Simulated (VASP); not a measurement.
Collinear spin orders of Fe₃Si (space group Fm-3m), each at the geometry relaxed in the ferromagnetic state (one order's cell is shown).

Given:

```xyz
4
Lattice="0.0000 2.8139 2.8139 2.8139 0.0000 2.8139 2.8139 2.8139 0.0000" Properties=species:S:1:pos:R:3 pbc="T T T"
Fe     4.2208     4.2208     4.2208
Fe     1.4069     1.4069     1.4069
Fe     2.8139     2.8139     2.8139
Si     0.0000     0.0000     0.0000
```

All values below come from r2SCAN meta-GGA, VASP's PBE PAW potentials (set 64) (plane waves; VASP). Numerical set-up: 400 eV cut-off, 10×10×10 Γ-centred mesh, Gaussian smearing of 0.050 eV, potentials Fe Si.

The cells have different k-meshes, which leaves a few meV/atom of noise. The run has a spin-polarised start.

**Question.** Which of these orders lies lowest, and by how much: moments alternating along a1 (doubled cell); ferromagnetic; moments of sites 3 reversed?

**Answer.** The order «ferromagnetic» lies lowest, by 66.1 meV/atom.
| order | energy over the lowest (meV/atom) | largest site moment (μB) |
|---|---|---|
| moments alternating along a1 (doubled cell) | 66.1 | 2.72 |
| ferromagnetic | 0.0 | 2.61 |
| moments of sites 3 reversed | 313.5 | 2.12 |

The structure comes from a computed database's Fe3Si entry (Fm-3m); how it stands against other phases isn't given here.
